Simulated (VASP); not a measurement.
# NiTe2 (Melonite) with PBEsol + U: from relaxation to properties, part 4 of 11

What structure and properties does PBEsol + U give NiTe2 (Melonite), and how near are they to the measured ones? The start is a cell from a database of measured crystal structures.

VASP 6.6.1, plane waves and PAW; the level of theory is named at each step.

Still holding for the runs below: The k-mesh is coarse for a metal. A U on the itinerant d states of such a compound is hard to justify; it moves the bands at the Fermi level.

So far. Step 4 (Magnetic order: antiferromagnetic, q = (1/2, 1/2, 1/2)): The energy lies +9.0 meV an atom from the first pattern, a difference of sampling, since both runs hold the same state. The moments fall under 0.1 μB, and the mesh shows no gap.

The database entry behind the starting cell differs from later determinations by our own check (c about 0.7 % long), so it need not match the best structure at ambient conditions.

### 5. Magnetic order: antiferromagnetic, q = (1/2, 1/2, 0)

Level of this step: PBEsol, DFT+U (Ni d 5 eV), spin-polarised from an antiferromagnetic start; plane waves and PAW (Ni, Te) (VASP).

Next, a pattern with opposite moments, which needs a doubled cell; q is given in the reciprocal vectors of the primitive cell.

Contents of INCAR:

```
SYSTEM = NiTe2
PREC = Accurate
ENCUT = 400
EDIFF = 1E-06
NELM = 100
ISMEAR = 0
SIGMA = 0.05
LREAL = .FALSE.
ALGO = Normal
GGA = PS
NBANDS = 31
ISPIN = 2
MAGMOM = 1 -1 0 0 0 0
LDAU = .TRUE.
LDAUTYPE = 2
LDAUL = 2 -1
LDAUU = 5 0
LDAUJ = 0 0
LDAUPRINT = 1
LASPH = .TRUE.
LMAXMIX = 4
LORBIT = 11
LWAVE = .FALSE.
LCHARG = .FALSE.
KPAR = 8
ISIF = 2
```

Contents of POSCAR:

```
NiTe2
1.0
    7.7220000000      0.0000000000      0.0000000000
    1.9305000000      3.3437240840      0.0000000000
    0.0000000000      0.0000000000      5.2970000000
Ni Te
2 4
Direct
    0.0000000000      0.0000000000      0.0000000000
    0.5000000000      0.0000000000      0.0000000000
    0.8333333333      0.6666666667      0.2500000000
    0.3333333333      0.6666666667      0.2500000000
    0.1666666667      0.3333333333      0.7500000000
    0.6666666667      0.3333333333      0.7500000000
```

Contents of KPOINTS:

```
Automatic mesh
0
Gamma
7 7 4
0 0 0
```

Potentials, in the order of the species: Ni and Te (PBE family, release 64).

Run with:

```sh
$ mpirun -np 8 vasp_std
```

Log:

```text
[... set-up lines as in an earlier step ...]
 entering main loop
       N       E                     dE             d eps       ncg     rms          rms(c)
DAV:   1     0.252924010413E+03    0.25292E+03   -0.15114E+04  7440   0.109E+03
DAV:   2    -0.802123389631E+00   -0.25373E+03   -0.24323E+03  8021   0.261E+02
DAV:   3    -0.215850648398E+02   -0.20783E+02   -0.20264E+02  8767   0.901E+01
DAV:   4    -0.221688620709E+02   -0.58380E+00   -0.58224E+00  9028   0.150E+01
DAV:   5    -0.221863167212E+02   -0.17455E-01   -0.17453E-01  9704   0.271E+00    0.165E+01
DAV:   6    -0.230307487498E+02   -0.84443E+00   -0.10387E+01  8203   0.529E+01    0.130E+01
DAV:   7    -0.221012747035E+02    0.92947E+00   -0.63751E+00  8786   0.527E+01    0.748E+00
DAV:   8    -0.219660808230E+02    0.13519E+00   -0.13856E+00  9716   0.159E+01    0.217E+00
DAV:   9    -0.219934381365E+02   -0.27357E-01   -0.13158E-01  9999   0.354E+00    0.142E+00
DAV:  10    -0.219949317850E+02   -0.14936E-02   -0.16939E-02 11051   0.143E+00    0.660E-01
DAV:  11    -0.219955524398E+02   -0.62065E-03   -0.76131E-03 10362   0.722E-01    0.176E-01
DAV:  12    -0.219956746128E+02   -0.12217E-03   -0.11356E-03  9594   0.314E-01    0.108E-01
DAV:  13    -0.219957140046E+02   -0.39392E-04   -0.14336E-04  9974   0.112E-01    0.583E-02
DAV:  14    -0.219957789698E+02   -0.64965E-04   -0.24972E-04 12198   0.231E-01    0.273E-02
DAV:  15    -0.219957944876E+02   -0.15518E-04   -0.88507E-05 11690   0.955E-02    0.177E-02
DAV:  16    -0.219958020785E+02   -0.75908E-05   -0.22183E-05  8955   0.660E-02    0.135E-02
DAV:  17    -0.219958134455E+02   -0.11367E-04   -0.28062E-04 12104   0.248E-01    0.180E-02
DAV:  18    -0.219958189923E+02   -0.55468E-05   -0.33264E-05  8991   0.538E-02    0.934E-03
DAV:  19    -0.219958205951E+02   -0.16028E-05   -0.55105E-06  4899   0.379E-02    0.691E-03
DAV:  20    -0.219958225229E+02   -0.19278E-05   -0.35957E-05  7945   0.903E-02    0.377E-03
DAV:  21    -0.219958242175E+02   -0.16946E-05   -0.30737E-05 11237   0.621E-02    0.345E-03
DAV:  22    -0.219958247313E+02   -0.51388E-06   -0.17482E-06  5017   0.133E-02
   1 F= -.21995825E+02 E0= -.21994494E+02  d E =-.266218E-02  mag=     0.0000
```

Run time: 2.6 min. Hardware: 8 MPI ranks of AMD EPYC 7R43, shared host; peak memory 3.1 GiB; 17 min of CPU time.

Parts of OUTCAR (step 5):

```text
   k-points           NKPTS =     60   k-points in BZ     NKDIM =     60   number of bands    NBANDS=     31

   ENCUT  =  400.0 eV  29.40 Ry    5.42 a.u.  12.59  6.30  8.64*2*pi/ulx,y,z

   NELECT =      44.0000    total number of electrons

atom =   1  type =  1  l = 2

 onsite density matrix

spin component  1

  0.8763  0.0002 -0.0005  0.0791 -0.0004
  0.0002  0.8234 -0.0005  0.0005  0.0793
 -0.0005 -0.0005  0.9299  0.0009  0.0003
  0.0791  0.0005  0.0009  0.8229  0.0002
 -0.0004  0.0793  0.0003  0.0002  0.8758

spin component  2

  0.8761  0.0001 -0.0005  0.0793 -0.0004
  0.0001  0.8231 -0.0005  0.0005  0.0795
 -0.0005 -0.0005  0.9299  0.0009  0.0003
  0.0793  0.0005  0.0009  0.8225  0.0001
 -0.0004  0.0795  0.0003  0.0001  0.8756

 occupancies and eigenvectors

  o =  0.7655  v =  0.0000  0.0000  0.0000  0.0000  0.0000 -0.5038 -0.4067 -0.0072  0.7044  0.2909      0.0000  0.0000  0.0000  0.0000  0.0000  0.0000  0.0000  0.0000  0.0000  0.0000
  o =  0.7657  v =  0.0000  0.0000  0.0000  0.0000  0.0000  0.2936 -0.7010  0.0000 -0.4047  0.5085      0.0000  0.0000  0.0000  0.0000  0.0000  0.0000  0.0000  0.0000  0.0000  0.0000
  o =  0.7661  v = -0.5038 -0.4067 -0.0073  0.7044  0.2909  0.0000  0.0000  0.0000  0.0000  0.0000      0.0000  0.0000  0.0000  0.0000  0.0000  0.0000  0.0000  0.0000  0.0000  0.0000
  o =  0.7662  v =  0.2936 -0.7010  0.0000 -0.4047  0.5086  0.0000  0.0000  0.0000  0.0000  0.0000      0.0000  0.0000  0.0000  0.0000  0.0000  0.0000  0.0000  0.0000  0.0000  0.0000
  o =  0.9299  v =  0.0000  0.0000  0.0000  0.0000  0.0000 -0.0431  0.0133  0.9984 -0.0231  0.0249      0.0000  0.0000  0.0000  0.0000  0.0000  0.0000  0.0000  0.0000  0.0000  0.0000
  o =  0.9299  v = -0.0429  0.0132  0.9984 -0.0229  0.0248  0.0000  0.0000  0.0000  0.0000  0.0000      0.0000  0.0000  0.0000  0.0000  0.0000  0.0000  0.0000  0.0000  0.0000  0.0000
  o =  0.9330  v =  0.0000  0.0000  0.0000  0.0000  0.0000  0.7031 -0.2906  0.0559  0.5033 -0.4059      0.0000  0.0000  0.0000  0.0000  0.0000  0.0000  0.0000  0.0000  0.0000  0.0000
  o =  0.9330  v =  0.7031 -0.2906  0.0557  0.5033 -0.4059  0.0000  0.0000  0.0000  0.0000  0.0000      0.0000  0.0000  0.0000  0.0000  0.0000  0.0000  0.0000  0.0000  0.0000  0.0000
  o =  0.9331  v =  0.0000  0.0000  0.0000  0.0000  0.0000  0.4047  0.5085  0.0000  0.2936  0.7010      0.0000  0.0000  0.0000  0.0000  0.0000  0.0000  0.0000  0.0000  0.0000  0.0000
  o =  0.9331  v =  0.4047  0.5086  0.0000  0.2936  0.7010  0.0000  0.0000  0.0000  0.0000  0.0000      0.0000  0.0000  0.0000  0.0000  0.0000  0.0000  0.0000  0.0000  0.0000  0.0000

atom =   2  type =  1  l = 2

 onsite density matrix

spin component  1

spin component  2

 occupancies and eigenvectors

  o =  0.7655  v = -0.5038 -0.4067 -0.0072  0.7044  0.2909  0.0000  0.0000  0.0000  0.0000  0.0000      0.0000  0.0000  0.0000  0.0000  0.0000  0.0000  0.0000  0.0000  0.0000  0.0000
  o =  0.7657  v =  0.2936 -0.7010  0.0000 -0.4047  0.5085  0.0000  0.0000  0.0000  0.0000  0.0000      0.0000  0.0000  0.0000  0.0000  0.0000  0.0000  0.0000  0.0000  0.0000  0.0000
  o =  0.7661  v =  0.0000  0.0000  0.0000  0.0000  0.0000 -0.5038 -0.4067 -0.0073  0.7044  0.2909      0.0000  0.0000  0.0000  0.0000  0.0000  0.0000  0.0000  0.0000  0.0000  0.0000
  o =  0.7662  v =  0.0000  0.0000  0.0000  0.0000  0.0000  0.2936 -0.7010  0.0000 -0.4047  0.5086      0.0000  0.0000  0.0000  0.0000  0.0000  0.0000  0.0000  0.0000  0.0000  0.0000
  o =  0.9299  v = -0.0431  0.0133  0.9984 -0.0231  0.0249  0.0000  0.0000  0.0000  0.0000  0.0000      0.0000  0.0000  0.0000  0.0000  0.0000  0.0000  0.0000  0.0000  0.0000  0.0000
  o =  0.9299  v =  0.0000  0.0000  0.0000  0.0000  0.0000 -0.0429  0.0132  0.9984 -0.0229  0.0248      0.0000  0.0000  0.0000  0.0000  0.0000  0.0000  0.0000  0.0000  0.0000  0.0000
  o =  0.9330  v =  0.7031 -0.2906  0.0559  0.5033 -0.4059  0.0000  0.0000  0.0000  0.0000  0.0000      0.0000  0.0000  0.0000  0.0000  0.0000  0.0000  0.0000  0.0000  0.0000  0.0000
  o =  0.9330  v =  0.0000  0.0000  0.0000  0.0000  0.0000  0.7031 -0.2906  0.0557  0.5033 -0.4059      0.0000  0.0000  0.0000  0.0000  0.0000  0.0000  0.0000  0.0000  0.0000  0.0000
  o =  0.9331  v =  0.4047  0.5085  0.0000  0.2936  0.7010  0.0000  0.0000  0.0000  0.0000  0.0000      0.0000  0.0000  0.0000  0.0000  0.0000  0.0000  0.0000  0.0000  0.0000  0.0000
  o =  0.9331  v =  0.0000  0.0000  0.0000  0.0000  0.0000  0.4047  0.5086  0.0000  0.2936  0.7010      0.0000  0.0000  0.0000  0.0000  0.0000  0.0000  0.0000  0.0000  0.0000  0.0000

 E-fermi :   7.7774

 spin component 1
 k-point     1 :       0.0000    0.0000    0.0000
  band No.  band energies     occupation
    ...
     16       5.0400      1.00000
     17       5.0623      1.00000
     18       5.3605      1.00000
     19       5.7058      1.00000
     20       7.6873      0.99460
     21       8.2363      0.00000
     22       8.2405      0.00000
     23       8.6782      0.00000
     24       8.6795      0.00000
     25       9.7929      0.00000
    ...

 k-point     2 :       0.1429   -0.0000    0.0000
  band No.  band energies     occupation
    ...
     16       5.1563      1.00000
     17       5.3467      1.00000
     18       5.3497      1.00000
     19       5.8559      1.00000
     20       7.5713      1.00000
     21       7.8364      0.04774
     22       7.8532      0.01611
     23       8.6479      0.00000
     24       9.0090      0.00000
     25       9.7900      0.00000
    ...

  Total       -4.4529091     -4.4573253     -4.3407611     -0.0038245      0.0351430     -0.0608695
  in kB      -52.1631982    -52.2149308    -50.8494507     -0.0448017      0.4116797     -0.7130503
  external PRESSURE =     -51.7425266 kB  Pullay stress =       0.0000000 kB

 POSITION                                       TOTAL-FORCE (eV/Angst)
 -----------------------------------------------------------------------------------
      0.00000      0.00000      0.00000         0.000000     -0.000000      0.000000
      3.86100      0.00000      0.00000         0.000000     -0.000000     -0.000000
      7.72200      2.22915      1.32425        -0.019753      0.011405     -0.427252
      3.86100      2.22915      1.32425        -0.019753      0.011405     -0.427252
      1.93050      1.11457      3.97275         0.019753     -0.011405      0.427252
      5.79150      1.11457      3.97275         0.019753     -0.011405      0.427252
 -----------------------------------------------------------------------------------
    total drift:                                0.000000     -0.000000     -0.000000

  FREE ENERGIE OF THE ION-ELECTRON SYSTEM (eV)
  ---------------------------------------------------
  free  energy   TOTEN  =       -21.9958247313 eV

  energy  without entropy=      -21.9931625523  energy(sigma->0) =      -21.99449364

 magnetization (x)
# of ion       s       p       d       tot
------------------------------------------
    1        0.000  -0.000   0.001   0.001
    2       -0.000   0.000  -0.001  -0.001
    3       -0.000  -0.000  -0.000  -0.000
    4        0.000   0.000   0.000   0.000
    5       -0.000  -0.000  -0.000  -0.000
    6        0.000   0.000   0.000   0.000
--------------------------------------------------
tot          0.000   0.000   0.000   0.000

[... 1 part as in an earlier step ...]

[... 14 further parts left out ...]
```

This step gave:

```
SCF cycles              : 22
irreducible k-points    : 60
free energy (TOTEN)     : -22.00 eV
energy at zero smearing : -21.99 eV
Fermi energy            : 7.777 eV
pressure                : -5.174 GPa
```

Force by atom:

```csv
atom,x (eV/Å),y (eV/Å),z (eV/Å),size
Ni1,0.000,0.000,0.000,0.000
Ni2,0.000,0.000,0.000,0.000
Te3,-0.020,0.011,-0.427,0.428
Te4,-0.020,0.011,-0.427,0.428
Te5,0.020,-0.011,0.427,0.428
Te6,0.020,-0.011,0.427,0.428
```

The energy lies +6.1 meV an atom from the first pattern, a difference of sampling, since both runs hold the same state. The moments fall under 0.1 μB, and the mesh shows no gap.

### 6. The orders side by side

This step: collinear orders at PBEsol, DFT+U (Ni d 5 eV); plane waves and PAW (VASP 6.6.1).

No new run; the numbers come from the runs before.

Patterns, by row:

```csv
start,atoms,energy less that of the first (meV/atom),largest site moment (μB),end state
ferromagnetic,3,0,0,non-magnetic
"antiferromagnetic, q = (0, 0, 1/2)",6,0,0,non-magnetic
"antiferromagnetic, q = (1/2, 1/2, 1/2)",6,9,0,non-magnetic
"antiferromagnetic, q = (1/2, 1/2, 0)",6,6.1,0,non-magnetic
```

All patterns lost their moments. Runs that ended non-magnetic differ by up to 9.0 meV an atom among themselves, which is the error from the unlike meshes of the cells. The session goes on with moments started at or near zero.

(Continued in part 5 of 11.)

[Lines on the potential files, build, host, timing and source positions are cut from VASP's logs without a mark.]

[Logs are printed without paths, hosts, clocks, repeated set-up lines and the standing remarks that a program may print on its own settings, such as how far it seeks lower states.]

[Hosts, paths, dates, database ids (printed as entryN), source tags and the programs' standing remarks are cut or masked in the printed files.]

[A measured line is paired with the nearest computed mode of its activity, which favours agreement.]

[In band tables of VASP the shares of atoms and orbitals are scaled to a sum of 1 inside the atoms' spheres.]
